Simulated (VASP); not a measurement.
Method: HSE06 screened hybrid, VASP's PBE PAW potentials (set 64) (plane waves; VASP 6.6.1).

VASP input:

### INCAR
```
! general
SYSTEM    =  Cd31Te31
PREC      =  Normal
ENCUT     =  400   ! plane-wave cut-off (eV)
LREAL     =  Auto
LASPH     =  T
ISYM      =  0

! electronic loop
EDIFF     =  1E-5
NELM      =  50   ! most electronic steps
NELMIN    =  4
ALGO      =  Normal
LMAXMIX   =  4   ! l cut-off of mixed one-centre charges

! smearing
ISMEAR    =  0   ! Gaussian
SIGMA     =  0.05   ! width (eV)

! functional
GGA       =  PE
LHFCALC   =  T
AEXX      =  0.25
HFSCREEN  =  0.2   ! 1/Angstrom
PRECFOCK  =  Fast

! ions
ISIF      =  0

! output
LWAVE     =  F
LCHARG    =  F
```

File POSCAR:
```
Cd31Te31
1
   13.2498873591     0.0000000000     0.0000000000
    0.0000000000    13.2498873591     0.0000000000
    0.0000000000     0.0000000000    13.2498873591
Cd Te
31 31
Direct
  0.5006538896   0.9986403911   0.9986542735
  0.7472072568   0.2529623288   0.9945109463
  0.7472639367   0.9942163161   0.2528789112
  0.0007955708   0.9992080098   0.9991742304
  0.2487090563   0.2514283726   0.9990544467
  0.5003564224   0.4996658217   0.9949752049
  0.7486605537   0.7512460965   0.9990241547
  0.2487277285   0.9990193330   0.2515357791
  0.4663848870   0.2221205835   0.2221090719
  0.7779623883   0.5335727841   0.2222487058
  0.5003712555   0.9949444558   0.4997054870
  0.7779848004   0.2220010233   0.5336027843
  0.7486032360   0.9989709406   0.7512831466
  0.0011692651   0.4992201150   0.9984933611
  0.2503325212   0.7495755822   0.9996379305
  0.0060321925   0.2527632815   0.2529505941
  0.2521703425   0.5136450075   0.2584710422
  0.4862854965   0.7478025792   0.2585693523
  0.0012034639   0.9984863995   0.4992622849
  0.2522280976   0.2584074510   0.5136995351
  0.7412988984   0.7476147229   0.5135965012
  0.2503349093   0.9995088035   0.7494905940
  0.4863837463   0.2584666948   0.7478980979
  0.7413189145   0.5135586096   0.7476405683
  0.0009420392   0.7512673775   0.2513780137
  0.0052713177   0.4996614612   0.4997781837
  0.2566522232   0.7433812746   0.4942230432
  0.0009979906   0.2513531813   0.7512955502
  0.2566747252   0.4941947120   0.7433793973
  0.5056269847   0.7434143270   0.7434453134
  0.0006689991   0.7494960491   0.7495242743
  0.6268668018   0.1246316149   0.1248297915
  0.8754256585   0.3730976071   0.1250187636
  0.8753314298   0.1248798125   0.3730668555
  0.1248123172   0.1252089262   0.1252461397
  0.3701423440   0.3816324889   0.1246065332
  0.6184365642   0.6297824208   0.1246486271
  0.8747753704   0.8752905608   0.1252459390
  0.3702429587   0.1245533273   0.3816487679
  0.8754542728   0.6297407358   0.3817631927
  0.6184577106   0.1245551763   0.6298685965
  0.8754343720   0.3816117099   0.6297563222
  0.8747195343   0.1252745135   0.8753067234
  0.1237448798   0.6255983941   0.1250425965
  0.3742645674   0.8760439148   0.1250637091
  0.1294033236   0.3759399173   0.3760570286
  0.3864959120   0.6135095511   0.3866215972
  0.6241646451   0.8708313872   0.3758440258
  0.1237307567   0.1249719546   0.6255869483
  0.3864375095   0.3864937190   0.6136143144
  0.6130726682   0.6135307108   0.6135985311
  0.8749784315   0.8758673467   0.6257807704
  0.3742660764   0.1250126657   0.8759999668
  0.6241984321   0.3758067595   0.8709119132
  0.8750015741   0.6256912660   0.8759022118
  0.1264527839   0.8734505954   0.3766060189
  0.1269761857   0.6256081930   0.6256279948
  0.3743029671   0.8734342453   0.6255185375
  0.1264648413   0.3764845238   0.8735082314
  0.3742953260   0.6255692380   0.8735396994
  0.6234191993   0.8735202317   0.8735716423
  0.1252084765   0.8748174060   0.8748172308
```

File KPOINTS:
```
Automatic mesh
0
Gamma
1 1 1
0 0 0
```

POTCAR, in this order: Cd Te (PBE.64 set). Program: vasp_gam. Read from the step before: WAVECAR.

Output of the run:

**OSZICAR**
```
       N       E                     dE             d eps       ncg     rms          rms(c)
DAV:   1    -0.184002252049E+03   -0.18400E+03   -0.37813E+01   672   0.111E+01    0.508E+01
DAV:   2    -0.184285068388E+03   -0.28282E+00   -0.19958E+00   705   0.353E+00    0.338E+01
DAV:   3    -0.184249392610E+03    0.35676E-01   -0.15419E-01   765   0.990E-01    0.214E+01
DAV:   4    -0.184238104926E+03    0.11288E-01   -0.17309E-02   732   0.285E-01    0.130E+01
DAV:   5    -0.184235282956E+03    0.28220E-02   -0.43490E-03   723   0.118E-01    0.782E+00
DAV:   6    -0.184234579121E+03    0.70383E-03   -0.92639E-04   732   0.569E-02    0.471E+00
DAV:   7    -0.184234365435E+03    0.21369E-03   -0.17033E-04   720   0.274E-02    0.282E+00
DAV:   8    -0.184234312974E+03    0.52460E-04   -0.56121E-05   579   0.159E-02    0.168E+00
DAV:   9    -0.184234310989E+03    0.19851E-05   -0.24719E-05   522   0.105E-02
   1 F= -.18423431E+03 E0= -.18423431E+03  d E =-.298867E-11
```

**OUTCAR**
```
------------------------ aborting loop because EDIFF is reached ----------------------------------------
  volume of cell :     2326.14
      direct lattice vectors                 reciprocal lattice vectors
    13.249887359  0.000000000  0.000000000     0.075472340  0.000000000  0.000000000
     0.000000000 13.249887359  0.000000000     0.000000000  0.075472340  0.000000000
     0.000000000  0.000000000 13.249887359     0.000000000  0.000000000  0.075472340
  FREE ENERGIE OF THE ION-ELECTRON SYSTEM (eV)
  ---------------------------------------------------
  free  energy   TOTEN  =      -184.2343109891 eV

  energy  without entropy=     -184.2343109891  energy(sigma->0) =     -184.23431099

  exchange ACFDT corr.  =         0.00000000  see jH, gK, PRB 81, 115126
```
(Selected blocks of OUTCAR.)

The supercell is sampled at Γ alone, which is coarse: total energies, pressure and levels can be off, energies of defects by several tenths of an eV.

The cell is a supercell with a defect, built from CdTe (zinc blende): vac_Cd-vac_Te. The cell's shape comes from a PBE relaxation. The run is not spin-polarised, so no state with unpaired spins was tried.
